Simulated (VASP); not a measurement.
Method: LDA (Ceperley-Alder, Perdew-Zunger), VASP's LDA PAW potentials (set 64) (plane waves; VASP).

Input for VASP

**KPOINTS**
```
K-points
0
G
 6 6 6
0 0 0
```

### POSCAR
```
CaB6
1.0
  4.0877308343   0.0000000000   0.0000000000
  0.0000000000   4.0877308343   0.0000000000
  0.0000000000   0.0000000000   4.0877308343
Ca B
1 6
Cartesian
  4.0877308343   0.0000000000   0.0000000000
  3.2660888090   2.0438654172   2.0438654172
  2.0438654172   0.8216420253   2.0438654172
  2.0438654172   3.2660888090   2.0438654172
  0.8216420253   2.0438654172   2.0438654172
  2.0438654172   2.0438654172   3.2660888090
  2.0438654172   2.0438654172   0.8216420253
```

INCAR:
```
# general
SYSTEM = CaB6
PREC   = Accurate
ENCUT  = 620
LREAL  = .False.   # projection in real space or not
LASPH  = .True.   # aspherical one-centre terms

# electronic loop
EDIFF  = 1E-6   # SCF stop (eV)
NELM   = 100   # most electronic steps
ALGO   = Normal

# smearing
ISMEAR = 0
SIGMA  = 0.05   # width (eV)

# ions
IBRION = 2   # conjugate gradients
NSW    = 40
ISIF   = 3
EDIFFG = -0.02   # ionic stop

# output
LWAVE  = .False.
LCHARG = .False.
```

POTCAR, in this order: Ca_sv B (LDA.64 set). Program: vasp_std.

### Question
What does the run give for the energy per atom (σ→0)?

### Answer

- energy per atom (σ→0): -7121 meV/atom

File OSZICAR:
```
...
       N       E                     dE             d eps       ncg     rms          rms(c)
DAV:   1    -0.498518031360E+02   -0.69820E-02   -0.26621E-01   756   0.318E+00    0.197E-01
DAV:   2    -0.498504886072E+02    0.13145E-02   -0.79193E-03   996   0.621E-01    0.972E-02
DAV:   3    -0.498501215194E+02    0.36709E-03   -0.26574E-03   822   0.285E-01    0.186E-02
DAV:   4    -0.498501173953E+02    0.41241E-05   -0.28637E-04   866   0.105E-01    0.147E-02
DAV:   5    -0.498501164953E+02    0.89998E-06   -0.26344E-05  1158   0.319E-02    0.472E-03
DAV:   6    -0.498501161474E+02    0.34795E-06   -0.22783E-06   776   0.130E-02
   3 F= -.49850116E+02 E0= -.49849988E+02  d E =-.988610E-03
```

The compound is CaB6 in the cab6 structure. This run relaxes it. Symmetry was kept, so distortions that lower it aren't found.
